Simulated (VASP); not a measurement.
Here is the system:

```
CrO2
1.0
    4.44805     0.00000     0.00000
    0.00000     4.52924     0.00000
    0.00000     0.00000     2.98596
Cr O
2 4
Direct
  0.50000   0.50000   0.50000
  0.00000   0.00000   0.00000
  0.79297   0.18982   0.50000
  0.20703   0.81018   0.50000
  0.29297   0.31018   0.00000
  0.70703   0.68982   0.00000
```

Method: PBEsol GGA, VASP's PBE PAW potentials (set 64) (plane waves; VASP). Run with 400 eV cut-off, 4×4×5 Γ-centred mesh, Gaussian smearing of 0.27 eV, potentials Cr_pv O.

At this cut-off the stress carries a Pulay error, which pulls relaxed volumes low. The run has a spin-polarised start. It ended ferromagnetic, with 4.0 μB per cell. Other spin orders were not tried in this run.

Which forces act on the atoms, in eV/Å?

```csv
atom,Fx,Fy,Fz
Cr1,0.000,0.000,0.000
Cr2,0.000,0.000,0.000
O3,0.317,-0.183,0.000
O4,-0.317,0.183,0.000
O5,0.317,0.183,0.000
O6,-0.317,-0.183,0.000
```

Give the stress tensor in GPa (positive for a compressed cell).

```
-22.77    0.00    0.00
  0.00  -23.03    0.00
  0.00    0.00  -28.65
```
The pressure is its mean diagonal, -24.82 GPa.

The structure comes from a computed database's CrO2 entry (Pnnm); how it stands against other phases isn't given here. The cell was not relaxed at this level. The k-mesh is coarse (spacing up to 0.42 per Å, 2π included), so the numbers may not be converged in it.
